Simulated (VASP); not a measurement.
ZnS (zinc blende): the mBJ gap over mesh and path against the volume, with the cell scaled uniformly; LDA's own equilibrium is at 18.594 Å³/atom. VASP (PAW), 400 eV cut-off, 10×10×10 Γ-centred mesh, Gaussian smearing of 0.050 eV, potentials Zn S. mBJ is a potential without an energy functional, so only the levels count. Fit the value as a straight line in ln V.

```csv
V (Å³/atom),mBJ gap over mesh and path (eV)
16.921,4.090
17.478,4.158
18.036,4.036
18.594,3.918
19.152,3.799
19.71,3.690
```

Q: Fit the rows as the text says and predict the value at 16.363.

A: The fitted slope against ln V is -2.97 eV. It is no deformation potential of a single gap, since the rows rise on compression only down to 17.478 and then fall, as when another band edge takes over. The line misses the rows by up to 0.090 and gives 4.280 at 16.363. The run gave 3.974, -0.306 from the line, as the gap goes on falling: one straight line fails already within the rows, at 16.921.

Left out are failed runs and those whose mesh is unfit for this quantity.

The compound is ZnS in the zinc blende structure.
